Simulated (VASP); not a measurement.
Output of a VASP run:

**OSZICAR**
```
       N       E                     dE             d eps       ncg     rms          rms(c)
DAV:   1     0.413397191073E+02    0.41340E+02   -0.78128E+03  1238   0.103E+03
DAV:   2    -0.593263946638E+02   -0.10067E+03   -0.95551E+02  1417   0.267E+02
DAV:   3    -0.634600656567E+02   -0.41337E+01   -0.40888E+01  1462   0.558E+01
DAV:   4    -0.634905726517E+02   -0.30507E-01   -0.30497E-01  1367   0.490E+00
DAV:   5    -0.634909895610E+02   -0.41691E-03   -0.41691E-03  1442   0.566E-01    0.975E+00
DAV:   6    -0.576356982099E+02    0.58553E+01   -0.38572E+00  1232   0.315E+01    0.113E+01
DAV:   7    -0.576738972291E+02   -0.38199E-01   -0.34211E-01  1222   0.718E+00    0.676E+00
DAV:   8    -0.576135572280E+02    0.60340E-01   -0.24282E-01  1222   0.468E+00    0.148E+00
DAV:   9    -0.577354251239E+02   -0.12187E+00   -0.11770E-01  1222   0.333E+00    0.462E-01
DAV:  10    -0.577391197506E+02   -0.36946E-02   -0.10568E-02  1267   0.106E+00    0.233E-01
DAV:  11    -0.577371777447E+02    0.19420E-02   -0.38673E-03  1277   0.676E-01    0.214E-01
DAV:  12    -0.577416948539E+02   -0.45171E-02   -0.26187E-03  1242   0.475E-01    0.820E-02
DAV:  13    -0.577354317021E+02    0.62632E-02   -0.27381E-03  1222   0.557E-01    0.861E-02
DAV:  14    -0.577411440670E+02   -0.57124E-02   -0.86076E-04  1222   0.310E-01    0.407E-02
DAV:  15    -0.577413742167E+02   -0.23015E-03   -0.29250E-05  1392   0.521E-02    0.379E-02
DAV:  16    -0.577419161578E+02   -0.54194E-03   -0.25530E-04  1222   0.146E-01    0.685E-03
DAV:  17    -0.577419152080E+02    0.94983E-06   -0.10508E-05  1352   0.259E-02    0.949E-03
DAV:  18    -0.577419170978E+02   -0.18898E-05   -0.10252E-06  1232   0.114E-02    0.673E-03
DAV:  19    -0.577419171516E+02   -0.53811E-07   -0.15499E-07  1297   0.278E-03    0.227E-03
DAV:  20    -0.577419176589E+02   -0.50731E-06   -0.13232E-07  1237   0.561E-03    0.158E-03
DAV:  21    -0.577419170215E+02    0.63742E-06   -0.61951E-08  1242   0.341E-03    0.443E-04
DAV:  22    -0.577419175909E+02   -0.56937E-06   -0.18857E-08  1000   0.205E-03    0.591E-04
DAV:  23    -0.577419173672E+02    0.22369E-06   -0.27575E-09   646   0.670E-04    0.289E-04
DAV:  24    -0.577419174240E+02   -0.56838E-07   -0.67181E-10   631   0.273E-04    0.148E-04
DAV:  25    -0.577419173828E+02    0.41224E-07   -0.20145E-10   621   0.151E-04    0.332E-05
DAV:  26    -0.577419173831E+02   -0.26421E-09   -0.20472E-11   626   0.429E-05
   1 F= -.57741917E+02 E0= -.57741983E+02  d E =-.577419E+02
```

### OUTCAR
```
------------------------ aborting loop because EDIFF is reached ----------------------------------------
  FORCE on cell =-STRESS in cart. coord.  units (eV):
  Direction    XX          YY          ZZ          XY          YZ          ZX
  --------------------------------------------------------------------------------------
  Total        0.0055001      0.0055001      0.0055001      0.0000000      0.0000000      0.0000000
  in kB        0.1685036      0.1685036      0.1685036      0.0000000      0.0000000      0.0000000
  external PRESSURE =       0.1685036 kB  Pullay stress =       0.0000000 kB
  volume of cell :       52.30
      direct lattice vectors                 reciprocal lattice vectors
     0.000000000  2.968120021  2.968120021    -0.168456800  0.168456800  0.168456800
     2.968120021  0.000000000  2.968120021     0.168456800 -0.168456800  0.168456800
     2.968120021  2.968120021  0.000000000     0.168456800  0.168456800 -0.168456800
 POSITION                                       TOTAL-FORCE (eV/Angst)
 -----------------------------------------------------------------------------------
      0.00000      0.00000      0.00000         0.000000      0.000000      0.000000
      1.48406      1.48406      1.48406        -0.000000     -0.000000     -0.000000
 -----------------------------------------------------------------------------------
    total drift:                               -0.000000     -0.000000     -0.000000
  FREE ENERGIE OF THE ION-ELECTRON SYSTEM (eV)
  ---------------------------------------------------
  free  energy   TOTEN  =       -57.7419173831 eV

  energy  without entropy=      -57.7421155942  energy(sigma->0) =      -57.74198345

 reached required accuracy - stopping structural energy minimisation
```
(Selected blocks of OUTCAR.)

POSCAR:
```
HgS
1
    0.0000000000     2.9681200206     2.9681200206
    2.9681200206     0.0000000000     2.9681200206
    2.9681200206     2.9681200206     0.0000000000
Hg S
1 1
Direct
  1.0000000000   1.0000000000   1.0000000000
  0.2500000000   0.2500000000   0.2500000000
```

Reconstruct the remaining input files.

This is not unique; one that fits is the input of the run itself, r2SCAN meta-GGA, plane waves, VASP's PBE PAW potentials (set 64).

**KPOINTS**
```
kpoints
0
G
10 10 10
```

INCAR:
```
# general
SYSTEM  = HgS
PREC    = Accurate
ENCUT   = 400
LREAL   = .FALSE.
LASPH   = .TRUE.

# electronic loop
EDIFF   = 1E-8   # SCF stop (eV)
NELM    = 100   # most electronic steps
ALGO    = Normal   # blocked Davidson
LMAXMIX = 6   # l cut-off of mixed one-centre charges
LMIXTAU = .TRUE.

# smearing
ISMEAR  = 1
SIGMA   = 0.1   # width (eV)

# functional
METAGGA = R2SCAN

# ions
IBRION  = 1   # quasi-Newton
NSW     = 30   # most ionic steps
ISIF    = 2
EDIFFG  = -0.001   # ionic stop

# output
LWAVE   = .FALSE.
LCHARG  = .FALSE.
```

POTCAR, in this order: Hg S (PBE.64 set). Program: vasp_std.

The structure comes from a computed database's HgS entry (F-43m); how it stands against other phases isn't given here. It was relaxed first. The start is the result of an earlier pass.
